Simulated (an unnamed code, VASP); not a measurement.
# Cross-check of PtSeS between VASP and the unnamed code, part 2 of 3

Wanted: the spread between two codes on one cell, functional and k mesh. The cell is taken from a series of runs on this material, whose earlier steps may have relaxed, scaled, displaced or heated it; both programs get it as it stands.

VASP 6.6.1 and the unnamed code.

So far: Starting point; the unnamed code: zone-centre phonons, PBEsol, pair 1.

## 3. VASP: zone-centre phonons, PBEsol, pair 1

Level of this step: PBEsol; plane waves and PAW (Pt, S, Se) (VASP).

The same cell, functional and mesh now go to VASP, with its own data sets.

Lines of VASP's logs that name or quote its potential files are left out.

INCAR reads:

```
SYSTEM = PtSeS
PREC = Accurate
ENCUT = 500
EDIFF = 1E-08
NELM = 120
ISMEAR = 0
SIGMA = 0.01
LREAL = .FALSE.
ALGO = Normal
GGA = PS
NBANDS = 17
LASPH = .TRUE.
LORBIT = 11
LWAVE = .FALSE.
LCHARG = .FALSE.
ISIF = 2
IBRION = 8
GGA_COMPAT = .FALSE.
EFERMI = MIDGAP
NELMDL = -8
KPAR = 2
```

POSCAR reads:

```
PtSeS
1.0
    3.7606209272      0.0000000000      0.0000000000
   -1.8803104636      3.1315319779      0.0000000000
    0.0000000000      0.0000000000     30.0000000000
Pt S Se
1 1 1
Direct
    0.0004340359      0.0008680717      0.3336067945
    0.3369223445      0.6738446889      0.3721158639
    0.6626436198      0.3252872394      0.2909440084
```

KPOINTS reads:

```
Automatic mesh
0
Gamma
9 9 1
0 0 0
```

PAW data sets: Pt, S and Se (PBE family, release 64).

On the command line:

```console
mpirun -np 2 vasp_std
```

Numbers of over 12 decimals in the logs are rounded to 6 here.

Log:

```text
[banner, memory and clock lines left out]
running    2 mpi-ranks, on    1 nodes
 distrk:  each k-point on    1 cores,    2 groups
 distr:  one band on    1 cores,    1 groups

 POSCAR found type information on POSCAR PtS Se
 POSCAR found :  3 types and       3 ions
|                                                                             |
|               ----> ADVICE to this user running VASP <----                  |
|                                                                             |
|     You enforced a specific xc type in the INCAR file but a different       |
|     [... a line on the potential file left out ...]
|     I HOPE YOU KNOW WHAT YOU ARE DOING!                                     |
|                                                                             |

 LDA part: xc-table for (Slater+PW92), standard interpolation
 POSCAR, INCAR and KPOINTS ok, starting setup
 FFT: planning ... GRIDC
 FFT: planning ... GRID_SOFT
 FFT: planning ... GRID
 WAVECAR not read
 entering main loop
       N       E                     dE             d eps       ncg     rms          rms(c)
DAV:   1     0.177059909708E+03    0.17706E+03   -0.67279E+03   850   0.878E+02
DAV:   2     0.421142468013E+01   -0.17285E+03   -0.16258E+03  1438   0.160E+02
DAV:   3    -0.170335104817E+02   -0.21245E+02   -0.20907E+02  1082   0.722E+01
DAV:   4    -0.174273490919E+02   -0.39384E+00   -0.39310E+00  1190   0.118E+01
DAV:   5    -0.174353326019E+02   -0.79835E-02   -0.79810E-02  1198   0.157E+00
DAV:   6    -0.174355854892E+02   -0.25289E-03   -0.25288E-03  1230   0.265E-01
DAV:   7    -0.174355945296E+02   -0.90404E-05   -0.90403E-05  1223   0.440E-02
DAV:   8    -0.174355950215E+02   -0.49190E-06   -0.49192E-06  1239   0.913E-03    0.149E+01
DAV:   9    -0.165142521907E+02    0.92134E+00   -0.64401E+00  1083   0.234E+01    0.852E+00
DAV:  10    -0.163452958320E+02    0.16896E+00   -0.18931E+00  1017   0.135E+01    0.380E+00
DAV:  11    -0.162660788041E+02    0.79217E-01   -0.18188E-01  1130   0.423E+00    0.865E-01
DAV:  12    -0.162621423034E+02    0.39365E-02   -0.36012E-02  1290   0.153E+00    0.224E-01
DAV:  13    -0.162622961612E+02   -0.15386E-03   -0.26267E-03  1123   0.393E-01    0.145E-01
DAV:  14    -0.162623817002E+02   -0.85539E-04   -0.34018E-04  1203   0.106E-01    0.620E-02
[...]
DAV:  24    -0.162624669279E+02   -0.18059E-05   -0.28568E-08   958   0.498E-04    0.358E-04
DAV:  25    -0.162624675078E+02   -0.57991E-06   -0.70555E-09   975   0.445E-04    0.137E-04
DAV:  26    -0.162624681046E+02   -0.59679E-06   -0.62320E-09   892   0.214E-04    0.674E-05
DAV:  27    -0.162624682476E+02   -0.14292E-06   -0.12847E-09   990   0.118E-04    0.311E-05
DAV:  28    -0.162624684028E+02   -0.15523E-06   -0.12955E-09   858   0.924E-05    0.281E-05
DAV:  29    -0.162624684241E+02   -0.21273E-07    0.28558E-10   957   0.389E-05    0.883E-06
DAV:  30    -0.162624684485E+02   -0.24450E-07    0.22978E-10   824   0.339E-05    0.433E-06
DAV:  31    -0.162624684556E+02   -0.70518E-08    0.39462E-10   918   0.155E-05
   1 F= -.16262468E+02 E0= -.16262468E+02  d E =0.000000E+00
 Linear response reoptimize wavefunctions to high precision
DAV:   1    -0.162624684605E+02   -0.49442E-08    0.41213E-10   872   0.134E-05
DAV:   2    -0.162624684606E+02   -0.10004E-09    0.42656E-10   969   0.244E-06
DAV:   3    -0.162624684605E+02    0.92768E-10    0.41620E-10   927   0.934E-07
 Linear response DOF=           9
 Linear response progress:
  Degree of freedom:   1/  9
       N       E                     dE             d eps       ncg     rms          rms(c)
RMM:   1    -0.253727095295E+00   -0.25373E+00   -0.25595E-01  2577   0.334E+00
RMM:   2    -0.245238045366E+00    0.84890E-02   -0.82434E-03  2131   0.547E-01    0.224E-01
RMM:   3    -0.244934271129E+00    0.30377E-03   -0.52248E-04  2145   0.137E-01    0.136E-01
RMM:   4    -0.245383507708E+00   -0.44924E-03   -0.85553E-04  2233   0.159E-01    0.243E-02
RMM:   5    -0.245352524128E+00    0.30984E-04   -0.63153E-05  2270   0.493E-02    0.100E-02
[...]
RMM:   9    -0.286203396191E+00    0.22583E-05   -0.17785E-08  1544   0.734E-04    0.202E-04
RMM:  10    -0.286203983862E+00   -0.58767E-06   -0.88849E-09  1528   0.239E-04    0.121E-04
RMM:  11    -0.286203648815E+00    0.33505E-06   -0.30526E-08  1505   0.399E-04    0.707E-05
RMM:  12    -0.286203514108E+00    0.13471E-06   -0.23331E-08  1588   0.216E-04    0.447E-05
RMM:  13    -0.286203874225E+00   -0.36012E-06    0.15548E-08  1574   0.193E-04    0.256E-05
RMM:  14    -0.286203819281E+00    0.54944E-07   -0.12262E-07  1626   0.116E-04    0.128E-05
RMM:  15    -0.286203709791E+00    0.10949E-06   -0.32738E-08  1633   0.747E-05    0.924E-06
RMM:  16    -0.286203724465E+00   -0.14674E-07   -0.65336E-08  1661   0.704E-05    0.462E-06
RMM:  17    -0.286203733756E+00   -0.92914E-08    0.10156E-08  1608   0.295E-05    0.281E-06
 first order change of Fermi-energy   0.10955E+01
 force on displaced ion       1 direction 3 :   0.000  -0.420 -17.584
 Linear response progress:
  Degree of freedom:   4/  9
       N       E                     dE             d eps       ncg     rms          rms(c)
RMM:   1    -0.100559017515E+00   -0.10056E+00    0.22209E-02  3379   0.202E+00
RMM:   2    -0.983629746248E-01    0.21960E-02   -0.27815E-03  2317   0.323E-01    0.152E-01
[...]
RMM:  10    -0.978248049998E-01    0.20454E-06   -0.20297E-08  1549   0.816E-05    0.356E-05
RMM:  11    -0.978248126741E-01   -0.76742E-08   -0.93564E-08  1554   0.677E-05    0.110E-05
 first order change of Fermi-energy   0.21852E+00
 force on displaced ion       2 direction 2 :   0.000  -8.498  -0.189
 Linear response progress:
  Degree of freedom:   6/  9
       N       E                     dE             d eps       ncg     rms          rms(c)
RMM:   1    -0.140700774774E+00   -0.14070E+00    0.27402E-04  1994   0.191E+00
RMM:   2    -0.137826476461E+00    0.28743E-02   -0.25812E-03  1406   0.310E-01    0.227E-01
RMM:   3    -0.137598387532E+00    0.22809E-03   -0.26238E-04  1437   0.813E-02    0.137E-01
RMM:   4    -0.137513851416E+00    0.84536E-04   -0.10745E-04  1503   0.634E-02    0.245E-02
RMM:   5    -0.137544418277E+00   -0.30567E-04   -0.33324E-05  1515   0.333E-02    0.997E-03
RMM:   6    -0.137560497319E+00   -0.16079E-04   -0.10996E-06  1497   0.591E-03    0.396E-03
RMM:   7    -0.137574588995E+00   -0.14092E-04   -0.57920E-07  1524   0.385E-03    0.760E-04
RMM:   8    -0.137571821245E+00    0.27678E-05   -0.54045E-08  1507   0.111E-03    0.367E-04
RMM:   9    -0.137573622345E+00   -0.18011E-05   -0.24025E-08  1537   0.475E-04    0.156E-04
RMM:  10    -0.137576771981E+00   -0.31496E-05   -0.54264E-08  1501   0.349E-04    0.911E-05
RMM:  11    -0.137578061837E+00   -0.12899E-05   -0.17110E-07  1578   0.274E-04    0.822E-05
RMM:  12    -0.137578843728E+00   -0.78189E-06   -0.87582E-07  1558   0.199E-04    0.347E-05
RMM:  13    -0.137579209539E+00   -0.36581E-06   -0.83334E-07  1617   0.102E-04    0.250E-05
RMM:  14    -0.137579395415E+00   -0.18588E-06   -0.18392E-07  1623   0.119E-04    0.159E-05
RMM:  15    -0.137579409118E+00   -0.13704E-07   -0.24871E-07  1650   0.557E-05    0.838E-06
RMM:  16    -0.137579421382E+00   -0.12264E-07   -0.72619E-08  1661   0.543E-05    0.356E-06
RMM:  17    -0.137579432682E+00   -0.11300E-07   -0.11512E-07  1573   0.241E-05    0.263E-06
RMM:  18    -0.137579448691E+00   -0.16008E-07   -0.63383E-08  1593   0.249E-05    0.168E-06
RMM:  19    -0.137579455541E+00   -0.68506E-08   -0.72748E-08  1513   0.158E-05    0.947E-07
 first order change of Fermi-energy  -0.98553E+00
 force on displaced ion       2 direction 3 :   0.000  -0.186 -10.098
 Linear response progress:
  Degree of freedom:   7/  9
       N       E                     dE             d eps       ncg     rms          rms(c)
RMM:   1    -0.758138230325E-01   -0.75814E-01    0.59315E-02  3406   0.149E+00
RMM:   2    -0.750952142256E-01    0.71861E-03   -0.24504E-03  2225   0.253E-01    0.114E-01
RMM:   3    -0.750818594237E-01    0.13355E-04   -0.96567E-05  2300   0.556E-02    0.649E-02
RMM:   4    -0.751172171796E-01   -0.35358E-04   -0.29978E-05  2429   0.358E-02    0.624E-03
RMM:   5    -0.751044943805E-01    0.12723E-04   -0.85425E-07  2523   0.649E-03    0.232E-03
RMM:   6    -0.750967496779E-01    0.77447E-05   -0.38910E-07  2496   0.233E-03    0.398E-04
RMM:   7    -0.750979794206E-01   -0.12297E-05    0.10153E-08  2535   0.675E-04    0.169E-04
RMM:   8    -0.750984471245E-01   -0.46770E-06   -0.37360E-09  2541   0.278E-04    0.716E-05
RMM:   9    -0.750984468499E-01    0.27458E-09    0.21234E-09  2520   0.990E-05    0.360E-05
 first order change of Fermi-energy  -0.69438E-03
 force on displaced ion       3 direction 1 :  -8.869  -0.002   0.001
 Linear response progress:
  Degree of freedom:   8/  9
       N       E                     dE             d eps       ncg     rms          rms(c)
RMM:   1    -0.750500594471E-01   -0.75050E-01    0.56862E-02  2065   0.149E+00
RMM:   2    -0.743763382041E-01    0.67372E-03   -0.23879E-03  1365   0.248E-01    0.112E-01
RMM:   3    -0.743604972833E-01    0.15841E-04   -0.10075E-04  1429   0.541E-02    0.641E-02
RMM:   4    -0.743886300735E-01   -0.28133E-04   -0.33394E-05  1472   0.348E-02    0.700E-03
RMM:   5    -0.743823751969E-01    0.62549E-05   -0.21560E-06  1549   0.764E-03    0.368E-03
RMM:   6    -0.743742597735E-01    0.81154E-05   -0.43003E-07  1527   0.331E-03    0.108E-03
RMM:   7    -0.743716705358E-01    0.25892E-05   -0.56946E-08  1548   0.118E-03    0.282E-04
RMM:   8    -0.743725025978E-01   -0.83206E-06   -0.65727E-09  1540   0.522E-04    0.986E-05
RMM:   9    -0.743725209408E-01   -0.18343E-07   -0.60701E-09  1555   0.170E-04    0.449E-05
RMM:  10    -0.743724531201E-01    0.67821E-07   -0.84772E-09  1559   0.660E-05    0.239E-05
RMM:  11    -0.743724501582E-01    0.29619E-08    0.10389E-08  1529   0.564E-05    0.569E-06
 first order change of Fermi-energy  -0.36030E+00
 force on displaced ion       3 direction 2 :  -0.000  -9.423  -0.170
 Linear response progress:
  Degree of freedom:   9/  9
       N       E                     dE             d eps       ncg     rms          rms(c)
RMM:   1    -0.116352247711E+00   -0.11635E+00    0.49724E-02  1972   0.144E+00
RMM:   2    -0.115387261198E+00    0.96499E-03   -0.21308E-03  1360   0.249E-01    0.172E-01
RMM:   3    -0.115174008598E+00    0.21325E-03   -0.17424E-04  1529   0.636E-02    0.109E-01
RMM:   4    -0.115076106992E+00    0.97902E-04   -0.12374E-04  1542   0.568E-02    0.239E-02
RMM:   5    -0.115077402959E+00   -0.12960E-05   -0.25844E-05  1527   0.245E-02    0.103E-02
RMM:   6    -0.115098592264E+00   -0.21189E-04   -0.21809E-06  1525   0.743E-03    0.343E-03
RMM:   7    -0.115105584216E+00   -0.69920E-05   -0.25516E-07  1544   0.238E-03    0.994E-04
RMM:   8    -0.115106413396E+00   -0.82918E-06   -0.46967E-08  1534   0.937E-04    0.590E-04
RMM:   9    -0.115107743161E+00   -0.13298E-05   -0.33796E-08  1527   0.934E-04    0.330E-04
RMM:  10    -0.115110961769E+00   -0.32186E-05   -0.93811E-09  1513   0.462E-04    0.202E-04
RMM:  11    -0.115115481243E+00   -0.45195E-05   -0.10063E-08  1570   0.671E-04    0.965E-05
RMM:  12    -0.115116454434E+00   -0.97319E-06    0.49105E-07  1636   0.311E-04    0.530E-05
RMM:  13    -0.115116851338E+00   -0.39690E-06   -0.10128E-07  1615   0.208E-04    0.320E-05
RMM:  14    -0.115116967442E+00   -0.11610E-06   -0.25381E-07  1685   0.202E-04    0.189E-05
RMM:  15    -0.115117020049E+00   -0.52607E-07   -0.40795E-08  1642   0.704E-05    0.886E-06
RMM:  16    -0.115117056725E+00   -0.36676E-07   -0.95494E-08  1665   0.687E-05    0.483E-06
RMM:  17    -0.115117065292E+00   -0.85665E-08   -0.49818E-08  1607   0.296E-05    0.333E-06
 first order change of Fermi-energy  -0.10982E+00
 force on displaced ion       3 direction 3 :   0.000  -0.176 -10.650
 Linear response finished
```

OUTCAR, selected parts (step 3):

```text
ion  position               nearest neighbor table
   1  0.000  0.001  0.334-   2 2.40   2 2.43   2 2.43   3 2.47   3 2.49   3 2.49
   2  0.337  0.674  0.372-   1 2.40   1 2.43   1 2.43
   3  0.663  0.325  0.291-   1 2.47   1 2.49   1 2.49

  LATTYP: Found a base centered orthorhombic cell.
 ALAT       =     3.7606209272
 B/A-ratio  =     1.6654334688
 C/A-ratio  =     7.9774060137

 Subroutine GETGRP returns: Found  2 space group operations
 (whereof  2 operations were pure point group operations)

The static configuration has the point symmetry C_1h.

 Found     25 irreducible k-points:

   k-points           NKPTS =     25   k-points in BZ     NKDIM =     25   number of bands    NBANDS=     17

   dimension x,y,z NGX =    28 NGY =   28 NGZ =  224
   dimension x,y,z NGXF=    56 NGYF=   56 NGZF=  448

   ENCUT  =  500.0 eV  36.75 Ry    6.06 a.u.   6.86  6.66 54.70*2*pi/ulx,y,z

   NELECT =      22.0000    total number of electrons

 k-points in reciprocal lattice and weights: Automatic mesh
   0.00000000  0.00000000  0.00000000       0.012
   0.11111111 -0.00000000  0.00000000       0.049
   0.22222222 -0.00000000  0.00000000       0.049
   0.33333333  0.00000000  0.00000000       0.049
   0.44444444 -0.00000000  0.00000000       0.049
   0.00000000  0.11111111  0.00000000       0.025
   0.11111111  0.11111111  0.00000000       0.049
   0.22222222  0.11111111  0.00000000       0.049
   0.33333333  0.11111111  0.00000000       0.049
[...]
0.00000000  0.44444444  0.00000000       0.025
   0.11111111  0.44444444  0.00000000       0.025

 average (electrostatic) potential at core
       1 -78.0751       2 -95.3380       3 -62.0557

  Total       -2.3219731     -0.6178983     -0.0260381      0.0000000     -0.0004494      0.0000000
  in kB      -10.5300418     -2.8021404     -0.1180817      0.0000000     -0.0020379      0.0000000
  external PRESSURE =      -4.4834213 kB  Pullay stress =       0.0000000 kB

  energy-cutoff  :      500.00
  volume of cell :      353.30
      direct lattice vectors                 reciprocal lattice vectors
     3.760620927  0.000000000  0.000000000     0.265913534  0.159666260  0.000000000
    -1.880310464  3.131531978  0.000000000     0.000000000  0.319332521  0.000000000
     0.000000000  0.000000000 30.000000000     0.000000000  0.000000000  0.033333333

 POSITION                                       TOTAL-FORCE (eV/Angst)
 -----------------------------------------------------------------------------------
      0.00000      0.00272     10.00820         0.000000      0.001077      0.022099
      0.00000      2.11017     11.16348         0.000000     -0.000768     -0.013244
      1.88031      1.01865      8.72832         0.000000     -0.000309     -0.008855
 -----------------------------------------------------------------------------------
    total drift:                               -0.000000      0.000074     -0.000159

 Eigenvectors and eigenvalues of the dynamical matrix
 ----------------------------------------------------

   1 f  =    9.369651 THz    58.871251 2PiTHz  312.537900 cm-1    38.749744 meV
             X         Y         Z           dx          dy          dz
      0.000000  0.002718 10.008204     0.000000   -0.057479   -0.367684
      0.000000  2.110166 11.163476    -0.000000    0.124186    0.919721
      1.880310  1.018647  8.728320    -0.000000    0.011281   -0.008252

   2 f  =    8.645997 THz    54.324404 2PiTHz  288.399432 cm-1    35.756956 meV
             X         Y         Z           dx          dy          dz
      0.000000  0.002718 10.008204    -0.000000   -0.404537    0.044363
      0.000000  2.110166 11.163476    -0.000000    0.901983   -0.129970
      1.880310  1.018647  8.728320     0.000000    0.061178    0.013179

   3 f  =    8.177976 THz    51.383739 2PiTHz  272.787919 cm-1    33.821376 meV
             X         Y         Z           dx          dy          dz
      0.000000  0.002718 10.008204    -0.409693   -0.000000   -0.000000
      0.000000  2.110166 11.163476     0.909939   -0.000000    0.000000
      1.880310  1.018647  8.728320     0.064521   -0.000000   -0.000000

   4 f  =    6.670627 THz    41.912786 2PiTHz  222.508168 cm-1    27.587484 meV
             X         Y         Z           dx          dy          dz
      0.000000  0.002718 10.008204    -0.000000    0.051508    0.470769
      0.000000  2.110166 11.163476    -0.000000    0.045667    0.178941
      1.880310  1.018647  8.728320     0.000000   -0.109911   -0.854130

   5 f  =    6.246687 THz    39.249089 2PiTHz  208.367036 cm-1    25.834208 meV
             X         Y         Z           dx          dy          dz
      0.000000  0.002718 10.008204    -0.000000   -0.439297    0.062352
      0.000000  2.110166 11.163476    -0.000000   -0.253351    0.020232
      1.880310  1.018647  8.728320     0.000000    0.852170   -0.111091

   6 f  =    6.068125 THz    38.127153 2PiTHz  202.410859 cm-1    25.095737 meV
             X         Y         Z           dx          dy          dz
      0.000000  0.002718 10.008204    -0.441247    0.000000   -0.000000
      0.000000  2.110166 11.163476    -0.259578    0.000000    0.000000
      1.880310  1.018647  8.728320     0.859023   -0.000000    0.000000

   7 f/i=    0.000621 THz     0.003905 2PiTHz    0.020730 cm-1     0.002570 meV
             X         Y         Z           dx          dy          dz
      0.000000  0.002718 10.008204     0.000000    0.493183    0.627763
      0.000000  2.110166 11.163476     0.000000    0.199877    0.254534
      1.880310  1.018647  8.728320     0.000000    0.313750    0.399382

   8 f/i=    0.001279 THz     0.008033 2PiTHz    0.042647 cm-1     0.005288 meV
             X         Y         Z           dx          dy          dz
      0.000000  0.002718 10.008204    -0.000000   -0.627839    0.493197
      0.000000  2.110166 11.163476    -0.000000   -0.254523    0.200010
      1.880310  1.018647  8.728320    -0.000000   -0.399270    0.313645

   9 f/i=    0.001781 THz     0.011190 2PiTHz    0.059406 cm-1     0.007365 meV
             X         Y         Z           dx          dy          dz
      0.000000  0.002718 10.008204     0.798407   -0.000000    0.000000
      0.000000  2.110166 11.163476     0.323466   -0.000000    0.000000
      1.880310  1.018647  8.728320     0.507855   -0.000000    0.000000

 ELASTIC MODULI CONTR FROM IONIC RELAXATION (kBar)
 Direction    XX          YY          ZZ          XY          YZ          ZX
 --------------------------------------------------------------------------------
 XX        -141.8098    -86.9055   -136.3030      0.0000     58.0783     -0.0000
 YY         -86.9055   -173.6170   -143.6720      0.0000    -81.0918     -0.0000
 ZZ        -136.3030   -143.6720   -161.5271      0.0000     -1.9429     -0.0000
 XY           0.0000      0.0000      0.0000    -31.4167     -0.0000     59.1788
 YZ          58.0783    -81.0918     -1.9429     -0.0000   -138.5030      0.0000
 ZX          -0.0000     -0.0000     -0.0000     59.1788      0.0000   -113.0382
 --------------------------------------------------------------------------------
```

## 4. Side by side

Known differences besides the potentials themselves: fixed occupations in the unnamed code, narrow Gaussian smearing in VASP; the unnamed code cuts the interaction across the vacuum, VASP repeats the sheet without a dipole correction; the data sets hold 40 valence electrons in the unnamed code (on its PAW soft_1 files) and 22 in VASP; the cutoff is 420 eV in the unnamed code and 500 eV in VASP; the unnamed code makes its cores anew for this functional, VASP keeps those of its PBE data sets. Total energies have different zeros and are not compared.

The two programs side by side:

```csv
quantity,unnamed code,VASP,difference
optical mode 1 (cm⁻¹),201.8,202.4,-0.33 %
optical mode 2 (cm⁻¹),207.8,208.4,-0.29 %
optical mode 3 (cm⁻¹),221.6,222.5,-0.41 %
optical mode 4 (cm⁻¹),272.8,272.8,+0.02 %
optical mode 5 (cm⁻¹),288.5,288.4,+0.04 %
optical mode 6 (cm⁻¹),312.2,312.5,-0.10 %
```

Modes are paired by rising frequency, not by their patterns, so a pair may set unlike modes beside each other; they are those without the splitting of longitudinal modes. Where the cell holds vacuum, a pressure given here is an average over it and none of the material.

(Part 2 of 3 ends here.)

[Lines on the potential files, build, host, timing and source positions are cut from VASP's logs without a mark.]

[Logs are printed without paths, hosts, clocks, repeated set-up lines and the standing remarks that a program may print on its own settings, such as how far it seeks lower states.]

[Hosts, paths, dates, database ids (printed as entryN), source tags and the programs' standing remarks are cut or masked in the printed files.]

[VASP runs that did not converge can be left out without a line of their own.]
